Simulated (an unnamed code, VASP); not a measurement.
**One calculation of SbAs, two programs**

```
CELL_PARAMETERS angstrom
4.42257 0.00000 0.00000
-2.21129 3.83006 0.00000
0.00000 0.00000 18.00000
ATOMIC_POSITIONS crystal
Sb 0.00000 0.00000 0.39500
Sb 0.66667 0.33333 0.60500
As 0.33333 0.66667 0.39500
As 0.33333 0.66667 0.60500
```

Alike in both runs: task single point; functional PBE; dispersion D3(BJ); k mesh 6 × 6 × 1; occupations gaussian, width 0.1 eV; no spin polarisation.

|  | VASP | unnamed code |
| --- | --- | --- |
| version | VASP 6.6.1 | unnamed code |
| potentials or method | VASP PAW PBE potentials, release 64 (Sb, As) | scalar-relativistic, plane waves, PAW |
| plane-wave cutoff (eV) | 520 | 420 |
| valence electrons in the cell | 20 | 60 |

```tsv
	VASP	unnamed code	unnamed code less VASP
gap on the k mesh at the Fermi level (eV)	none	none	-
rms of the force components (eV/Å)	0.117	0.117	-0.0001
```

Atom by atom the forces differ by 0.001 eV/Å (rms over components). A gap of «none» marks a metal or a gap that the smearing closes. The functional is the same, so the differences come from potentials, cutoffs and numerics. The two sets of potentials don't hold the same shells in valence. The unnamed code warned: «slab_cell_height_set».

Spin-orbit coupling is left out, which matters for the levels of Sb.

How long it took:

- unnamed code: 8.6 s of wall time on 1 thread of an Arm Neoverse V2, started by `dft run input.yaml --threads 1 --pin off --max-ram 2048MiB --backend cpu --events-out ev --progress --plain --runs-dir out`.

Each run was timed once on a host shared with other jobs, which can slow it. A run may also have computed things that aren't shown. The unnamed code was a development build. These times show the scale of the cost.
